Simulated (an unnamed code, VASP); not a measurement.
# GeF2 (1T-GeF2, 1 layer): VASP beside the unnamed code

One calculation is typed for both programs; each brings its own data sets. How far apart do they land? Of the first pair: The structure shown is the start of the unnamed-code relaxation below; VASP solves that cell, so the two are compared at the walk's first step.

Method: plane waves, with VASP 6.6.1 beside it; PBE, in the unnamed code.

### Step 1. Starting point

The cell holds 3 atoms: 2 F and 1 Ge. Its edges and angles: a = 2.413 Å, b = 2.413 Å, c = 19.051 Å, α = 90.0°, β = 90.0°, γ = 120.0°. Vacuum lies along c.

### Step 2. The unnamed code: relaxation, PBE

The unnamed code runs on its default PAW (the set named soft_2) files.

The two programs are compared at the cell with which this relaxation starts, whose forces are those of its first step.

input.yaml reads:

```yaml
crystal:
  lattice:
    - [2.41304, 0.0, 0.0]
    - [-1.20652, 2.0897539403, 0.0]
    - [0.0, 0.0, 19.0513208618]
  atoms:
    - { symbol: F, position: [0.6666666667, 0.3333333333, 0.4461632903] }
    - { symbol: Ge, position: [0.0, 0.0, 0.5] }
    - { symbol: F, position: [0.3333333333, 0.6666666667, 0.5538367097] }
kpoints:
  mp_grid: { grid: [12, 12, 1] }
hamiltonian:
  xc: pbe
scf:
  occupations: { method: fermi_dirac, width: 0.05 }
  convergence: { dr2_threshold: 1.0e-08 }
efield:
  axis: 3
  dipole_correction: true
  ramp_position: 0.97
  ramp_width: 0.04
relax:
  f_tol: 0.01
  cell: { fix: [c, alpha, beta] }
output:
  write_potential: true
  write_density: true
  volumetric_format: npy
```

The run is started by

```bash
$ dft run input.yaml --threads 2 --pin off --max-ram 4096MiB --backend cpu --events-out ev --progress --plain --runs-dir out
```

Numbers of over 12 decimals in the logs are rounded to 6 here.

The log of the run:

```text
Warning: relax.cell: scf.convergence.dr2_threshold = 1e-8 eV is looser than the 3e-10 eV advised for a relaxation that steers and ends on the stress (1e-10 eV for each atom of the cell: 3). What an SCF threshold leaves in a stress goes as its square root, and in the free energy as the threshold itself, and one threshold admits the most on a small cell: [figures from the program's tests cut] Set scf.convergence.dr2_threshold to 3e-10 eV or tighter. The threshold is an SCF's pass mark: one that does not reach it within its budget of iterations ends unconverged, or closes short of it on a stop that the run arms, and scf.convergence.dr2_threshold's page says what that costs each kind of run
Engine: dft, x86_64-unknown-linux-gnu
Pseudopotentials: kind: paw
Pseudopotential: F, paw, valence charge 7, recommended cutoff 420 eV (normal), F.paw
Pseudopotential: Ge, paw, valence charge 14, recommended cutoff 420 eV (normal), Ge.paw
Functional definition: PBE
  parameter kappa = 0.804
  parameter beta = 0.066725
  exchange = pbe_x(kappa = kappa, mu = beta*pi^2/3)
  correlation = pbe_c(beta = beta)
Crystal: 3 atoms, lattice volume = 96.069 Å³
Basis set: ecut = 420 eV, 1821 PW (Γ), exchange–correlation on 36×36×256 points (8 copies of the dense FFT grid, shifted against one another)
Bands: 18, of which v1, the nominal top of the filled ones, is band 14 counted from 1 (13 counted from 0)
Symmetry: 6 space group operations
k-points: 19 of 144 (time reversal used)
Non-local potential: F, projectors of the file, l = 0: 2, l = 1: 2, l = 2: 1
Non-local potential: Ge, projectors of the file, l = 0: 2, l = 1: 2, l = 2: 3, l = 3: 1
PAW form: soft (Blöchl's): semilocal exchange-correlation on the pseudo side does not see the compensation charge
PAW one-centre angular grid: F, 110 points (default); XC on 64 Gauss nodes
PAW one-centre angular grid: Ge, 590 points (default); XC on 64 Gauss nodes
Initial density: superposition of atomic densities (neutral atoms: chi_scale 0, normalization atom), corrected by the library's trained network
Initial wavefunctions: pseudopotential atomic-orbital guess
Functional: x = pbe(κ = 0.804, μ = 0.219515), c = pbe(β = 0.066725)
SCF iter   1: F=—  HF=-5896.524707 eV  |F-HF|=—  |Δ(HF+E_count)|=         —  Δρ=1.80e-2  dr2=8.39e0  ethr=1.77e-3  p=-0.000 e·Å  D=-2.82e-4 V/Å  ΔV_dip=0.01 eV  dr2_dipole=2.18e-2  V_vac-E_F(+/−)=-1.04/-1.04 eV  ⟨swp⟩=8.6  Hψ=4975  notcnv=0  defer=5
efield: sawtooth ramp at fractional position 0.9700 (set: `efield.ramp_position`, or a place that a band, a saddle search or an elastic batch's reference lends), width 0.0400; the density the first Hamiltonian is built on has a dipole p = -0.000 e·Å; the dipole correction subtracts the counter field D = -2.82e-4 V/Å, which shifts the + side's vacuum level by +0.01 eV against the − side's; the planar-averaged density in the ramp window peaks in size at 4.7e-5 e/Å³
automatic band count: the SCF goes on with 22 bands, as 18 were too few: the levels above may hold too much charge
preconditioner: auto → LDOS  [insulator: Δε(μ)=0.122 eV  Ē_g=25.976 eV  σ=0.050 eV  W_gap=0.51  n_scr=12 (ndim 8)  ℏωp=20.0 eV  f_vac=0.750  D(μ)=2.04/eV (n_scr^D=10)  ε∞_Penn≈1.6  β→1.0]
SCF iter   2: F=—  HF=-5896.288113 eV  |F-HF|=—  |Δ(HF+E_count)|=   2.37e-1  Δρ=9.59e-3  dr2=2.14e0  ethr=1.77e-3  p=0.002 e·Å  D=3.69e-3 V/Å  ΔV_dip=-0.07 eV  dr2_dipole=1.58e-3  V_vac-E_F(+/−)=0.52/0.61 eV  ⟨swp⟩=3.1  Hψ=793  notcnv=0  defer=31
SCF iter   3: F=—  HF=-5896.176486 eV  |F-HF|=—  |Δ(HF+E_count)|=   1.12e-1  Δρ=4.51e-3  dr2=7.81e-2  ethr=1.77e-3  p=0.003 e·Å  D=5.30e-3 V/Å  ΔV_dip=-0.10 eV  dr2_dipole=2.14e-5  V_vac-E_F(+/−)=1.77/1.89 eV  ⟨swp⟩=3.2  Hψ=682  notcnv=0  defer=34
SCF iter   4: F=—  HF=-5896.166320 eV  |F-HF|=—  |Δ(HF+E_count)|=   1.02e-2  Δρ=1.41e-3  dr2=7.65e-3  ethr=2.79e-4  p=0.001 e·Å  D=2.72e-3 V/Å  ΔV_dip=-0.05 eV  dr2_dipole=3.09e-6  V_vac-E_F(+/−)=1.57/1.63 eV  ⟨swp⟩=3.7  Hψ=822  notcnv=0  defer=35
SCF iter   5: F=—  HF=-5896.181170 eV  |F-HF|=—  |Δ(HF+E_count)|=   1.49e-2  Δρ=1.41e-3  dr2=1.61e-2  ethr=2.73e-5  p=0.002 e·Å  D=2.84e-3 V/Å  ΔV_dip=-0.05 eV  dr2_dipole=4.42e-5  V_vac-E_F(+/−)=1.16/1.21 eV  ⟨swp⟩=4.3  Hψ=1128  notcnv=0  defer=34
SCF iter   6: F=—  HF=-5896.182837 eV  |F-HF|=—  |Δ(HF+E_count)|=   1.67e-3  Δρ=1.08e-3  dr2=2.13e-2  ethr=2.73e-5  p=-0.001 e·Å  D=-2.42e-3 V/Å  ΔV_dip=0.05 eV  dr2_dipole=6.20e-5  V_vac-E_F(+/−)=1.11/1.06 eV  ⟨swp⟩=3.2  Hψ=873  notcnv=0  defer=34
[...]
efield: sawtooth ramp at fractional position 0.9700 (set: `efield.ramp_position`, or a place that a band, a saddle search or an elastic batch's reference lends), width 0.0400; the density the first Hamiltonian is built on has a dipole p = -0.000 e·Å; the dipole correction subtracts the counter field D = -1.27e-5 V/Å, which shifts the + side's vacuum level by +0.00 eV against the − side's; the planar-averaged density in the ramp window peaks in size at 1.0e-5 e/Å³
preconditioner: auto → none  [insulator: Δε(μ)=2.690 eV  Ē_g=21.107 eV  σ=0.050 eV  W_gap=1.00  n_scr=10 (ndim 8)  ℏωp=13.5 eV  f_vac=0.766  D(μ)=0.00/eV (n_scr^D=0)  ε∞_Penn≈1.4]
SCF iter   2: F=—  HF=-5911.706909 eV  |F-HF|=—  |Δ(HF+E_count)|=   8.75e-3  Δρ=2.54e-4  dr2=1.56e-5  ethr=1.23e-7  p=-0.000 e·Å  D=-2.90e-6 V/Å  ΔV_dip=0.00 eV  dr2_dipole=6.44e-10  V_vac-E_F(+/−)=5.50/5.50 eV  ⟨swp⟩=2.0  Hψ=741  notcnv=0
SCF iter   3: F=—  HF=-5911.710073 eV  |F-HF|=—  |Δ(HF+E_count)|=   3.16e-3  Δρ=1.34e-4  dr2=4.24e-6  ethr=5.56e-8  p=-0.000 e·Å  D=-1.96e-5 V/Å  ΔV_dip=0.00 eV  dr2_dipole=1.84e-9  V_vac-E_F(+/−)=5.50/5.50 eV  ⟨swp⟩=2.1  Hψ=696  notcnv=0
SCF iter   4: F=—  HF=-5911.711540 eV  |F-HF|=—  |Δ(HF+E_count)|=   1.47e-3  Δρ=1.24e-5  dr2=9.21e-8  ethr=1.52e-8  p=0.000 e·Å  D=5.92e-6 V/Å  ΔV_dip=-0.00 eV  dr2_dipole=3.82e-9  V_vac-E_F(+/−)=5.50/5.50 eV  ⟨swp⟩=2.2  Hψ=711  notcnv=0
SCF iter   5: F=—  HF=-5911.711570 eV  |F-HF|=—  |Δ(HF+E_count)|=   2.94e-5  Δρ=8.37e-6  dr2=1.55e-7  ethr=3.29e-10  p=-0.000 e·Å  D=-3.66e-5 V/Å  ΔV_dip=0.00 eV  dr2_dipole=1.27e-8  V_vac-E_F(+/−)=5.50/5.50 eV  ⟨swp⟩=2.1  Hψ=645  notcnv=0
SCF iter   6: F=—  HF=-5911.711576 eV  |F-HF|=—  |Δ(HF+E_count)|=   5.61e-6  Δρ=2.71e-6  dr2=1.11e-8  ethr=3.29e-10  p=-0.000 e·Å  D=-2.36e-6 V/Å  ΔV_dip=0.00 eV  dr2_dipole=7.96e-10  V_vac-E_F(+/−)=5.50/5.50 eV  ⟨swp⟩=2.0  Hψ=497  notcnv=0
iter 7 met the thresholds in force, and the SCF goes on: an eigenvalue changes by 9.52 meV, over its tolerance of 3.16 meV (output.eigenvalues, Limitations)
SCF iter   7: F=-5911.711578 eV  HF=-5911.711578 eV  |F-HF|=1.73e-7  |Δ(HF+E_count)|=   2.03e-6  Δρ=4.92e-7  dr2=2.84e-10  ethr=3.57e-11  p=-0.000 e·Å  D=-8.46e-6 V/Å  ΔV_dip=0.00 eV  dr2_dipole=1.06e-11  V_vac-E_F(+/−)=5.50/5.50 eV  ⟨swp⟩=12.9  Hψ=2772  notcnv=0
SCF iter   8: F=-5911.711578 eV  HF=-5911.711578 eV  |F-HF|=8.30e-10  |Δ(HF+E_count)|=   1.73e-7  Δρ=1.12e-7  dr2=1.72e-11  ethr=1.02e-12  p=-0.000 e·Å  D=-9.06e-6 V/Å  ΔV_dip=0.00 eV  dr2_dipole=1.40e-13  V_vac-E_F(+/−)=5.50/5.50 eV  ⟨swp⟩=7.0  Hψ=2351  notcnv=0
SCF 25 converged in 8 iterations: F = -5911.711578 eV  dr2 = 1.72e-11
relax step  25: F+E_penalty+E_count = -5911.71157771 eV  Δ(F+E_penalty+E_count) = -9.710e-3 eV  max|allowed force component| = 3.232e-3 eV/Å  Δτ_max = 0.0000 Å  P = +0.020 GPa  Ω = 212.349 Å³  fix = [c, alpha, beta]  reactions: c -0.005 GPa  stress off target by 3.26e-2 GPa on what of the cell is left free  SCF on the basis re-selected at this cell (its energy is not comparable with the rows above)  (8 SCF iters)
basis re-selected at this cell: Δ(F+E_penalty+E_count) = -9.710e-3 eV, ΔP = +0.023 GPa vs the last step (what re-selecting the basis moved, of the pressure what is left beyond the Pulay correction that the steps carried, after the strain that the cell walked since its last selection, with what the two solves' SCF thresholds leave and, on support functions, any second-order correction that the steps lacked; it is no m [...]
WARN: The output density's exchange-correlation potential varies sharply where the density is thin. Do not read a vacuum level from v_tot or v_xc, or from such a field of the output density. On a cell that repeats whose density bears no net charge and no dipole along the vacuum's axis use v_es (v_loc + v_h of the components); under efield.dipole_correction with no amplitude use v_es + v_field, which holds any externa [...]
SCF converged after 8 iterations
an eigenvalue changed by more than its tolerance at an iteration that met the thresholds in force, so the SCF went on 1 time: the last check found none over its tolerance
Free energy (F): -5911.711578 eV
Harris-Foulkes:  -5911.711578 eV  (|F-HF|=8.30e-10)
Internal energy: -5911.711578 eV  (E = F + TS)
E sigma→0 (E₀):  -5911.711578 eV
Fermi energy:    -3.168276 eV
Dipole field:    D = -0.000010 V/Å  (p = -0.000011 e·Å, saw-weighted, corrected)
Work function:   Φ+ = 5.4966 eV   Φ− = 5.4964 eV
Levels:          The Fermi level and band energies are counted from a zero that moves with the ramp; work functions are not
--- Per-component energies (eV) ---
  E_band       = -502.853387
  E_kinetic    = 518.548793
  E_local      = -18126.511069  (includes V_loc(G=0)·N_el)
  E_nonlocal   = 557.232649
  E_hartree    = 8621.081977
  E_xc         = -233.939535
  E_vxc        = -266.957804  (∫ρ·V_xc dr)
  E_paw        = -2411.098686  (= ΣΔE_a)
  E_vpaw       = -427.334359  (= ΣTr[D̂ρ^β])
  E_aug_tail   = 0.004626  (compensation charges beyond the density's cutoff)
  E_efield     = 0.000000  (sawtooth field / dipole correction)
  E_vefield    = 0.000051  (∫n·V_field dr)
  E_ewald      = 5162.969669
  E_smearing   = -0.000000  (= −TS)
  E_closure    = -0.000000  (closes the sum)
  Σ components = -5911.711578   (vs F -5911.711578, Δ=0.00e0)
--- Forces (eV/Å), atoms counted from 1 ---
  atom   1  F      0.00000000     0.00000000     0.00291458
  atom   2  Ge     0.00000000    -0.00000000     0.00031732
  atom   3  F      0.00000000    -0.00000000    -0.00323180
  max |Σ_I F_I| component: 8.93e-8 eV/Å
--- Stress (GPa, compression-positive) ---
        0.032577       0.000000       0.000000
        0.000000       0.032577       0.000000
        0.000000       0.000000      -0.005064
  P = ⅓ Tr σ = 0.0200 GPa (0.200 kbar)
--- Band table (eV; the first three rows and the last of 19) ---
  k-point 0: bands = [... 10 lower, -7.8889, -7.8889, -7.2701, -6.4929, -1.8567, 1.8638, 1.8638, 1.9111, ... 4 higher]
  k-point 1: bands = [... 10 lower, -7.8343, -7.7799, -7.2313, -6.3238, -1.7275, 1.5258, 1.9173, 2.1246, ... 4 higher]
  k-point 2: bands = [... 10 lower, -7.8267, -7.6797, -7.1793, -5.9357, -1.3874, 1.0514, 2.0597, 2.4477, ... 4 higher]
  k-point 18: bands = [... 10 lower, -8.2983, -7.2583, -7.2582, -4.5500, 0.5528, 1.1551, 1.1551, 5.9011, ... 4 higher]
--- Relaxed structure (21 steps of the walk, 21 accepted, 4 SCFs on fresh bases) ---
  F+E_penalty+E_count = -5911.71157771 eV   max|allowed force component| = 3.232e-3 eV/Å   (the final SCF, on the basis selected at the relaxed cell)
  cell:  # Å, volume = 212.3485 Å³
    - [3.587540, 0, 0]
    - [-1.793770, 3.106901, 0]
    - [0, 0, 19.0513208618]
  atoms:
    - { symbol: F, position: [0.666667, 0.333333, 0.448537] }
    - { symbol: Ge, position: [0, 0, 0.499998] }
    - { symbol: F, position: [0.333333, 0.666667, 0.551465] }
```

Wall time 2.2 min (2 threads of AMD EPYC 7R13 (Zen 3), shared host); peak memory 0.52 GiB.

### Step 3. VASP: single point, PBE, start cell, pair 1

The same cell, functional, mesh and smearing now go to VASP, with its own data sets.

Lines of VASP's logs that name or quote its potential files are left out.

INCAR reads:

```
SYSTEM = GeF2
PREC = Accurate
ENCUT = 520
EDIFF = 1E-06
NELM = 120
ISMEAR = -1
SIGMA = 0.05
LREAL = .FALSE.
ALGO = Normal
GGA = PE
NBANDS = 20
LORBIT = 11
LWAVE = .FALSE.
LCHARG = .FALSE.
ISIF = 2
LDIPOL = .TRUE.
IDIPOL = 3
DIPOL = 0.5 0.5 0.5
LVHAR = .TRUE.
LASPH = .TRUE.
GGA_COMPAT = .FALSE.
EFERMI = MIDGAP
NELMDL = -8
```

POSCAR reads:

```
GeF2
1.0
    2.4130400000      0.0000000000      0.0000000000
   -1.2065200000      2.0897540000      0.0000000000
    0.0000000000      0.0000000000     19.0513210000
F Ge
2 1
Direct
    0.6666666667      0.3333333333      0.4461632870
    0.3333333333      0.6666666667      0.5538367130
    0.0000000000      0.0000000000      0.5000000000
```

KPOINTS reads:

```
Automatic mesh
0
Gamma
12 12 1
0 0 0
```

Potentials, in the order of the species: F and Ge_d (PBE family, release 64).

The run is started by

```bash
$ mpirun -np 1 vasp_std
```

The log of the run:

```text
[banner, memory and clock lines left out]
running    1 mpi-ranks, on    1 nodes
 distrk:  each k-point on    1 cores,    1 groups
 distr:  one band on    1 cores,    1 groups

 POSCAR found type information on POSCAR F Ge
 POSCAR found :  2 types and       3 ions
 LDA part: xc-table for (Slater+PW92), standard interpolation
 POSCAR, INCAR and KPOINTS ok, starting setup
 FFT: planning ... GRIDC
 FFT: planning ... GRID_SOFT
 FFT: planning ... GRID
 WAVECAR not read
 entering main loop
       N       E                     dE             d eps       ncg     rms          rms(c)
DAV:   1     0.343730935390E+03    0.34373E+03   -0.14910E+04   912   0.233E+03
DAV:   2     0.440928875681E+02   -0.29964E+03   -0.28557E+03   928   0.677E+02
DAV:   3     0.194470364626E+01   -0.42148E+02   -0.40593E+02  1044   0.169E+02
DAV:   4     0.380068579555E+00   -0.15646E+01   -0.15583E+01   976   0.374E+01
DAV:   5     0.333847914135E+00   -0.46221E-01   -0.46211E-01  1048   0.585E+00
DAV:   6     0.332997264105E+00   -0.85065E-03   -0.85059E-03  1080   0.545E-01
DAV:   7     0.332978927126E+00   -0.18337E-04   -0.18337E-04  1080   0.835E-02
DAV:   8     0.332978448767E+00   -0.47836E-06   -0.47837E-06   968   0.106E-02    0.117E+01
DAV:   9     0.196957273141E+01    0.16366E+01   -0.50901E+00  1068   0.301E+01    0.532E+00
DAV:  10     0.202488506544E+01    0.55312E-01   -0.43767E-01   852   0.692E+00    0.262E+00
DAV:  11     0.203922262624E+01    0.14338E-01   -0.49947E-02  1068   0.568E+00    0.370E-01
DAV:  12     0.203972370339E+01    0.50108E-03   -0.11651E-02  1060   0.260E+00    0.123E-01
DAV:  13     0.203961302844E+01   -0.11067E-03   -0.99438E-04   988   0.431E-01    0.568E-02
DAV:  14     0.203954417745E+01   -0.68851E-04   -0.23898E-04  1008   0.411E-01    0.148E-02
DAV:  15     0.203948212265E+01   -0.62055E-04   -0.21527E-05   908   0.459E-02    0.107E-02
DAV:  16     0.203927550238E+01   -0.20662E-03   -0.13562E-04   900   0.567E-02    0.827E-03
DAV:  17     0.203922756162E+01   -0.47941E-04   -0.10865E-05   816   0.167E-02    0.447E-03
DAV:  18     0.203918734052E+01   -0.40221E-04   -0.16806E-05   728   0.141E-02    0.273E-03
DAV:  19     0.203917026699E+01   -0.17074E-04   -0.76226E-06   724   0.116E-02    0.172E-03
DAV:  20     0.203915751348E+01   -0.12754E-04   -0.73911E-06   696   0.135E-02    0.780E-04
DAV:  21     0.203915078425E+01   -0.67292E-05   -0.27642E-06   664   0.743E-03    0.100E-03
DAV:  22     0.203914752724E+01   -0.32570E-05   -0.97128E-07   632   0.966E-03    0.487E-04
DAV:  23     0.203914575875E+01   -0.17685E-05   -0.33452E-07   636   0.236E-03    0.423E-04
DAV:  24     0.203914555516E+01   -0.20360E-06   -0.49184E-08   624   0.100E-03
   1 F= 0.20391456E+01 E0= 0.20440883E+01  d E =-.988557E-02
```

(Continued in part 2 of 2.)

[Lines on the potential files, build, host, timing and source positions are cut from VASP's logs without a mark.]

[Logs are printed without paths, hosts, clocks, repeated set-up lines and the standing remarks that a program may print on its own settings, such as how far it seeks lower states.]

[Hosts, paths, dates, database ids (printed as entryN), source tags and the programs' standing remarks are cut or masked in the printed files.]

[VASP runs that did not converge can be left out without a line of their own.]
